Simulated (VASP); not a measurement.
# GdN (Fm-3m) in VASP: settings compared

Aim: see how the results for GdN move with the level of theory and the settings. Levels: PBE, PBE+D3(BJ). Tasks: single point.

Program: VASP 6.6.1. These are calculated values, not measurements. Logs are shortened: lines on timing, memory, paths and dates and some standing lists are left out, and cuts for length are marked.

## Step 1: The cell of the first run

The structure is cubic, space group Fm-3m (No. 225). The conventional cell has a = 4.986 Å, b = 4.986 Å, c = 4.986 Å, α = 90.00°, β = 90.00°, γ = 90.00°. Within 3.3 Å of Gd (site symmetry m-3m) lie 6 N at 2.49 Å. Within 3.3 Å of N (site symmetry m-3m) lie 6 Gd at 2.49 Å.

## Step 2: Single point, PBE, collinear spin, ferromagnetic start

File INCAR:

```
PREC     = Accurate       # precision mode
ENCUT    = 520            # plane-wave cutoff, eV
EDIFF    = 1E-7           # SCF threshold, eV
ISMEAR   = -5             # smearing method
SIGMA    = 0.1            # smearing width, eV
LREAL    = False          # projectors in reciprocal space
LASPH    = True           # aspherical terms in the spheres
NELM     = 150            # most SCF steps
ALGO     = Normal         # electronic algorithm
ISIF     = 2              # what is computed and relaxed
LWAVE    = False          # write WAVECAR
LCHARG   = False          # write CHGCAR
ISPIN    = 2              # spin polarisation
MAGMOM   = 7 0            # initial moments
LORBIT   = 11             # projections on sites
LMAXMIX  = 6              # l up to which the mixer works
GGA      = PE             # functional
NBANDS   = 22             # bands
```

File KPOINTS:

```
Automatic mesh
0
Gamma
  12 12 12
```

File POSCAR:

```
GdN
1.0
    0.0000000000      2.4927984072      2.4927984072
    2.4927984072      0.0000000000      2.4927984072
    2.4927984072      2.4927984072      0.0000000000
Gd N
1 1
Direct
    0.5000000000      0.5000000000      0.5000000000
    0.0000000000      0.0000000000      0.0000000000
```

Potentials or basis: VASP PAW PBE potentials, release 64 (Gd, N).

Started as:

```bash
$ cat potpaw_PBE.64/Gd/POTCAR potpaw_PBE.64/N/POTCAR > POTCAR
$ mpirun -np 1 vasp_std > vasp.out
```

OUTCAR:

```text
PREC = Accurate
   ENCUT = 520
   EDIFF = 1E-7
   ISMEAR = -5
   LREAL = False
   LASPH = True
   NELM = 150
   ISIF = 2
   ISPIN = 2
   LORBIT = 11
   GGA = PE

 ion  position               nearest neighbor table
   1  0.500  0.500  0.500-   2 2.49   2 2.49   2 2.49   2 2.49   2 2.49   2 2.49
   2  0.000  0.000  0.000-   1 2.49   1 2.49   1 2.49   1 2.49   1 2.49   1 2.49

  LATTYP: Found a face centered cubic cell.
 ALAT       =     4.9855968144

  Lattice vectors:

 A1 = (   0.0000000000,   2.4927984072,   2.4927984072)
 A2 = (   2.4927984072,   0.0000000000,   2.4927984072)
 A3 = (   2.4927984072,   2.4927984072,   0.0000000000)

Analysis of symmetry for initial positions (statically):
=====================================================================
 Subroutine PRICEL returns:
 Original cell was already a primitive cell.

 Routine SETGRP: Setting up the symmetry group for a
 face centered cubic supercell.

 Subroutine GETGRP returns: Found 48 space group operations
 (whereof 48 operations were pure point group operations)
 out of a pool of 48 trial point group operations.

The static configuration has the point symmetry O_h .

Analysis of symmetry for dynamics (positions and initial velocities):
=====================================================================
 Subroutine PRICEL returns:
 Original cell was already a primitive cell.

 Routine SETGRP: Setting up the symmetry group for a
 face centered cubic supercell.

 Subroutine GETGRP returns: Found 48 space group operations
 (whereof 48 operations were pure point group operations)
 out of a pool of 48 trial point group operations.

The dynamic configuration has the point symmetry O_h .

Analysis of structural, dynamic, and magnetic symmetry:
=====================================================================
 Subroutine PRICEL returns:
 Original cell was already a primitive cell.

 Routine SETGRP: Setting up the symmetry group for a
 face centered cubic supercell.

 Subroutine GETGRP returns: Found 48 space group operations
 (whereof 48 operations were pure point group operations)
 out of a pool of 48 trial point group operations.

The overall configuration has the point symmetry O_h .

 Subroutine INISYM returns: Found 48 space group operations
 (whereof 48 operations are pure point group operations),
 and found     1 'primitive' translations

----------------------------------------------------------------------------------------

                                     Primitive cell

  volume of cell :      30.9807

  direct lattice vectors                    reciprocal lattice vectors
     0.000000000  2.492798407  2.492798407    -0.200577792  0.200577792  0.200577792
     2.492798407  0.000000000  2.492798407     0.200577792 -0.200577792  0.200577792
     2.492798407  2.492798407  0.000000000     0.200577792  0.200577792 -0.200577792

  length of vectors
     3.525349316  3.525349316  3.525349316     0.347410926  0.347410926  0.347410926

  position of ions in fractional coordinates (direct lattice)
     0.500000000  0.500000000  0.500000000
     0.000000000  0.000000000  0.000000000

  ion indices of the primitive-cell ions
   primitive index   ion index
                 1           1
                 2           2

----------------------------------------------------------------------------------------

 KPOINTS: Automatic mesh

Automatic generation of k-mesh.
 Grid dimensions read from file:
 generate k-points for:   12   12   12

 Generating k-lattice:

  Cartesian coordinates                     Fractional coordinates (reciprocal lattice)
    -0.016714816  0.016714816  0.016714816     0.083333333  0.000000000  0.000000000
     0.016714816 -0.016714816  0.016714816     0.000000000  0.083333333  0.000000000
     0.016714816  0.016714816 -0.016714816     0.000000000  0.000000000  0.083333333

  Length of vectors
     0.028950911  0.028950911  0.028950911

  Shift w.r.t. Gamma in fractional coordinates (k-lattice)
     0.000000000  0.000000000  0.000000000

 TETIRR: Found    247 inequivalent tetrahedra from    10368

 Subroutine IBZKPT returns following result:
 ===========================================

 Found     72 irreducible k-points:

 Following reciprocal coordinates:
            Coordinates               Weight
  0.000000  0.000000  0.000000      1.000000
  0.083333  0.000000  0.000000      8.000000
  0.166667  0.000000  0.000000      8.000000
  0.250000  0.000000  0.000000      8.000000
  0.333333  0.000000  0.000000      8.000000
  0.416667  0.000000  0.000000      8.000000
[... 16 lines left out ...]
  0.500000  0.166667  0.000000     24.000000
 -0.416667  0.166667  0.000000     24.000000
 [... further k-points ...]
   k-points           NKPTS =     72   k-points in BZ     NKDIM =     72   number of bands    NBANDS=     22
   number of dos      NEDOS =    301   number of ions     NIONS =      2
   total plane-waves  NPLWV =  21952
   dimension x,y,z NGX =    28 NGY =   28 NGZ =   28
   dimension x,y,z NGXF=    56 NGYF=   56 NGZF=   56
   ions per type =               1   1
   NGX,Y,Z   is equivalent  to a cutoff of  13.20, 13.20, 13.20 a.u.
   NGXF,Y,Z  is equivalent  to a cutoff of  26.41, 26.41, 26.41 a.u.
 SYSTEM =  unknown system
   PREC   = accura    normal or accurate (medium, high low for compatibility)
   ISTART =      0    job   : 0-new  1-cont  2-samecut
   ICHARG =      2    charge: 1-file 2-atom 10-const
   ISPIN  =      2    spin polarized calculation?
   LNONCOLLINEAR =      F non collinear calculations
   LSORBIT =      F    spin-orbit coupling
   LASPH  =      T    aspherical Exc in radial PAW
   ENCUT  =  520.0 eV  38.22 Ry    6.18 a.u.   6.55  6.55  6.55*2*pi/ulx,y,z
   NELM   =    150;   NELMIN=  2; NELMDL= -5     # of ELM steps
   EDIFF  = 0.1E-06   stopping-criterion for ELM
   LREAL  =      F    real-space projection
   EDIFFG = 0.1E-05   stopping-criterion for IOM
   NSW    =      0    number of steps for IOM
   IBRION =     -1    ionic relax: 0-MD 1-quasi-New 2-CG
   NFREE  =      0    steps in history (QN), initial steepest desc. (CG)
   ISIF   =      2    stress and relaxation
   ISYM   =      2    0-nonsym 1-usesym 2-fastsym
   POTIM  = 0.5000    time-step for ionic-motion
   TEBEG  =    0.0;   TEEND  =   0.0 temperature during run
   PSTRESS=    0.0 pullay stress
   NELECT =      23.0000    total number of electrons
   NUPDOWN=      -1.0000    fix difference up-down
   EMIN   =  10.00;   EMAX   =-10.00  energy-range for DOS
   EFERMI =   0.00;   METHOD = LEGACY
   ISMEAR =    -5;   SIGMA  =   0.10  broadening in eV -4-tet -1-fermi 0-gaus
   EFERMI_NEDOS =   21; number of points for ismear=-14 and -15
   IALGO  =     38    algorithm
   IMIX   =      4    mixing-type and parameters
     AMIX     =   0.40;   BMIX     =  1.00
     AMIX_MAG =   1.60;   BMIX_MAG =  1.00
  volume/ion in A,a.u.               =      15.49       104.53
  Fermi-wavevector in a.u.,A,eV,Ry     =   1.482360  2.801254 29.897313  2.197390
  Thomas-Fermi vector in A             =   2.596156
   LORBIT       =     11    0 simple, 1 ext, 2 COOP (PROOUT), +10 PAW based schemes
   GGA     = PE    functional components
   LHFCALC =     F    Hartree Fock is set to
   AEXX    =    0.0000 exact exchange contribution
   IVDW    =     0    specifies the selected vdW correction
   LEPSILON=     F    determine dielectric tensor
   LRPA    =     F    only Hartree local field effects (RPA)
 spin polarized calculation
 Fermi weights with tetrahedron method with Bloechl corrections
  energy-cutoff  :      520.00
  volume of cell :       30.98
 maximum number of plane-waves:       869
 NGX is ok and might be reduce to    28
   NGX = 13   NGY = 13   NGZ = 13

 number of electron      23.0000006 magnetization       7.0001385

 Free energy of the ion-electron system (eV)
  ---------------------------------------------------
  ext. energy  EPLUGINS =         0.00000000
  ---------------------------------------------------
  free energy    TOTEN  =       -23.21584890 eV

  energy without entropy =      -23.21584890  energy(sigma->0) =      -23.21584890

 E-fermi :   3.9606     XC(G=0): -11.5789

 val. band max:        4.1678611005   @ k =   0.0000   0.0000   0.0000
 cond. band min:       3.6735687603   @ k =   0.4167   0.4167   0.0000
 fundamental gap:     -0.4942923402
 Fermi energy:         3.9606030519

 spin component 1

 k-point     1 :       0.0000    0.0000    0.0000
  band No.  band energies     occupation
      1     -39.8472      1.00000
      2     -16.8437      1.00000
      3     -16.8437      1.00000
      4     -16.8437      1.00000
      5      -9.1364      1.00000
      6       0.3046      1.00000
[... 14 lines left out ...]
     21       8.5398      0.00000
     22      14.5732      0.00000
[... 552 lines left out ...]
  band No.  band energies     occupation
      1     -39.7463      1.00000
      2     -17.8712      1.00000
      3     -17.1305      1.00000
      4     -16.9748      1.00000
      5      -7.6967      1.00000
      6       0.0049      1.00000
[... 14 lines left out ...]
     21      14.0762      0.00000
     22      16.0658      0.00000

 [... further k-points ...]

 spin component 2

 k-point     1 :       0.0000    0.0000    0.0000
  band No.  band energies     occupation
      1     -36.7497      1.00000
      2     -14.5975      1.00000
      3     -14.5975      1.00000
      4     -14.5975      1.00000
      5      -9.1271      1.00000
      6       3.0519      1.00000
[... 14 lines left out ...]
     21       9.5023      0.00000
     22      15.5189      0.00000
[... 552 lines left out ...]
  band No.  band energies     occupation
      1     -36.6190      1.00000
      2     -15.9542      1.00000
      3     -14.9505      1.00000
      4     -14.7504      1.00000
      5      -7.5477      1.00000
      6       0.3951      1.00000
[... 14 lines left out ...]
     21      15.1816      0.00000
     22      16.9555      0.00000

 [... further k-points ...]
[... 5 lines left out ...]
  --------------------------------------------------------------------------------------
  -------------------------------------------------------------------------------------
  Total       -0.0104549     -0.0104549     -0.0104549      0.0000000      0.0000000      0.0000000
  in kB       -0.5406774     -0.5406774     -0.5406774      0.0000000      0.0000000      0.0000000
  external PRESSURE =      -0.5406774 kB  Pullay stress =       0.0000000 kB

 VOLUME and BASIS-vectors are now :
 -----------------------------------------------------------------------------
  energy-cutoff  :      520.00
  volume of cell :       30.98
      direct lattice vectors                 reciprocal lattice vectors
     0.000000000  2.492798407  2.492798407    -0.200577792  0.200577792  0.200577792
     2.492798407  0.000000000  2.492798407     0.200577792 -0.200577792  0.200577792
     2.492798407  2.492798407  0.000000000     0.200577792  0.200577792 -0.200577792

 POSITION                                       TOTAL-FORCE (eV/Angst)
 -----------------------------------------------------------------------------------
      2.49280      2.49280      2.49280         0.000000     -0.000000     -0.000000
      0.00000      0.00000      0.00000        -0.000000      0.000000      0.000000
 -----------------------------------------------------------------------------------
    total drift:                                0.000000      0.000000      0.000000

  FREE ENERGIE OF THE ION-ELECTRON SYSTEM (eV)
  ---------------------------------------------------
  free  energy   TOTEN  =       -23.2158488982 eV

  energy  without entropy=      -23.2158488982  energy(sigma->0) =      -23.21584890

 total charge

# of ion       s       p       d       f       tot
--------------------------------------------------
    1        2.034   5.662   0.532   6.999  15.227
    2        1.250   2.383   0.000   0.000   3.633
--------------------------------------------------
tot          3.284   8.046   0.532   6.999  18.860

 magnetization (x)

# of ion       s       p       d       f       tot
--------------------------------------------------
    1       -0.005  -0.081   0.083   6.807   6.803
    2       -0.007  -0.077   0.000   0.000  -0.084
--------------------------------------------------
tot         -0.012  -0.158   0.083   6.807   6.720
```

It took 4.8 min on 1 thread of Intel Xeon Platinum 8375C at 2.90GHz (Ice Lake), shared host; peak memory 0.25 GiB.

What came out:

```yaml
Free_energy: -23.2158 eV
Pressure: -0.1 GPa
Band_gap_on_the_k_mesh: zero (filled and empty bands overlap)
Net_moment: 7.00 μB per cell
Site_moments: Gd +6.80; N -0.08 μB
Valence_electrons_inside_the_program's_atomic_spheres: Gd 15.23; N 3.63
```

Caveat: spin-orbit coupling is left out, which moves the levels of the heavy elements; a cell with one magnetic atom can't hold antiferromagnetic order, which such compounds often take; without U or exact exchange the f levels are misplaced, which can shift volumes; tetrahedron occupations give inexact forces and stress in metals. The state reached can hang on the start; a lower one may exist.

## Step 3: Single point, PBE+D3(BJ), collinear spin, ferromagnetic start

File INCAR:

```
SYSTEM = GdN
  ALGO = Normal
  EDIFF = 1E-6
  ENCUT = 520
  GGA = PE
  ISIF = 2
  ISMEAR = 0
  ISPIN = 2
  IVDW = 12
  LASPH = .TRUE.
  LCHARG = .FALSE.
  LMAXMIX = 6
  LORBIT = 11
  LREAL = .FALSE.
  LWAVE = .FALSE.
  MAGMOM = 7 0
  NBANDS = 22
  NELM = 150
  PREC = Accurate
  SIGMA = 0.05
```

File KPOINTS:

```
k-points
0
G
  12 12 12
  0 0 0
```

POSCAR is that of step 2.

Potentials or basis: VASP PAW PBE potentials, release 64 (Gd, N).

Started as:

```bash
$ cat potpaw_PBE.64/Gd/POTCAR potpaw_PBE.64/N/POTCAR > POTCAR
$ mpirun -np 1 vasp_std > vasp.out
```

OUTCAR:

```text
SYSTEM = GdN
   EDIFF = 1E-6
   ENCUT = 520
   GGA = PE
   ISIF = 2
   ISMEAR = 0
   ISPIN = 2
   IVDW = 12
   LASPH = .TRUE.
   LORBIT = 11
   LREAL = .FALSE.
   NELM = 150
   PREC = Accurate
 IVDW          = 12

 ion  position               nearest neighbor table
   1  0.500  0.500  0.500-   2 2.49   2 2.49   2 2.49   2 2.49   2 2.49   2 2.49
   2  0.000  0.000  0.000-   1 2.49   1 2.49   1 2.49   1 2.49   1 2.49   1 2.49

  LATTYP: Found a face centered cubic cell.
 ALAT       =     4.9855968144

  Lattice vectors:

[... 1421 lines left out ...]

 VOLUME and BASIS-vectors are now :
 -----------------------------------------------------------------------------
  energy-cutoff  :      520.00
  volume of cell :       30.98
      direct lattice vectors                 reciprocal lattice vectors
     0.000000000  2.492798407  2.492798407    -0.200577792  0.200577792  0.200577792
     2.492798407  0.000000000  2.492798407     0.200577792 -0.200577792  0.200577792
     2.492798407  2.492798407  0.000000000     0.200577792  0.200577792 -0.200577792

 POSITION                                       TOTAL-FORCE (eV/Angst)
 -----------------------------------------------------------------------------------
      2.49280      2.49280      2.49280         0.000000      0.000000      0.000000
      0.00000      0.00000      0.00000        -0.000000     -0.000000     -0.000000
 -----------------------------------------------------------------------------------
    total drift:                                0.000000      0.000000      0.000000

  FREE ENERGIE OF THE ION-ELECTRON SYSTEM (eV)
  ---------------------------------------------------
  free  energy   TOTEN  =       -23.9783090737 eV

  energy  without entropy=      -23.9781926720  energy(sigma->0) =      -23.97825087

 total charge

# of ion       s       p       d       f       tot
--------------------------------------------------
    1        2.034   5.663   0.532   6.999  15.227
    2        1.250   2.383   0.000   0.000   3.633
--------------------------------------------------
tot          3.284   8.046   0.532   6.999  18.860

 magnetization (x)

# of ion       s       p       d       f       tot
--------------------------------------------------
    1       -0.005  -0.081   0.083   6.807   6.803
    2       -0.007  -0.077   0.000   0.000  -0.084
--------------------------------------------------
tot         -0.012  -0.158   0.083   6.807   6.719
```

OSZICAR:

```text
N       E                     dE             d eps       ncg     rms          rms(c)
DAV:   1     0.120241778603E+03    0.12024E+03   -0.79899E+03  8880   0.518E+03
DAV:   2    -0.564549207404E+01   -0.12589E+03   -0.10907E+03  8692   0.427E+02
DAV:   3    -0.220523851537E+02   -0.16407E+02   -0.16010E+02  9938   0.111E+02
DAV:   4    -0.241628071148E+02   -0.21104E+01   -0.20897E+01 11726   0.290E+01
[... 28 lines left out ...]
DAV:  33    -0.232164312775E+02    0.31321E-04   -0.52105E-04 11596   0.580E-01    0.305E-01
DAV:  34    -0.232164735682E+02   -0.42291E-04   -0.10110E-04  8472   0.548E-01    0.289E-01
DAV:  35    -0.232164345172E+02    0.39051E-04   -0.20261E-04  8628   0.803E-01    0.166E-01
DAV:  36    -0.232164361028E+02   -0.15856E-05   -0.18201E-05 10752   0.175E-01    0.667E-02
DAV:  37    -0.232164368172E+02   -0.71437E-06   -0.45542E-06  8014   0.637E-02
   1 F= -.23978309E+02 E0= -.23978251E+02  d E =-.116402E-03  mag=     6.9995
```

stdout:

```text
POSCAR found type information on POSCAR GdN
 POSCAR found :  2 types and       2 ions
 scaLAPACK will be used
 LDA part: xc-table for (Slater+PW92), standard interpolation
 POSCAR, INCAR and KPOINTS ok, starting setup
 FFT: planning ... GRIDC
 FFT: planning ... GRID_SOFT
 FFT: planning ... GRID
 WAVECAR not read
 entering main loop
```

Run time: 4.6 min. Hardware: 1 thread of Intel Xeon Platinum 8375C at 2.90GHz (Ice Lake), shared host; peak memory 0.26 GiB.

What came out:

```yaml
Free_energy: -23.9783 eV
Pressure: -4.2 GPa
Band_gap_on_the_k_mesh: zero (filled and empty bands overlap)
Net_moment: 7.00 μB per cell
Site_moments: Gd +6.80; N -0.08 μB
Valence_electrons_inside_the_program's_atomic_spheres: Gd 15.23; N 3.63
Dispersion_energy_per_atom: -0.381 eV
```

Caveat: spin-orbit coupling is left out, which moves the levels of the heavy elements; a cell with one magnetic atom can't hold antiferromagnetic order, which such compounds often take; without U or exact exchange the f levels are misplaced, which can shift volumes; pairwise dispersion overbinds metals, which lowers pressure and volume.
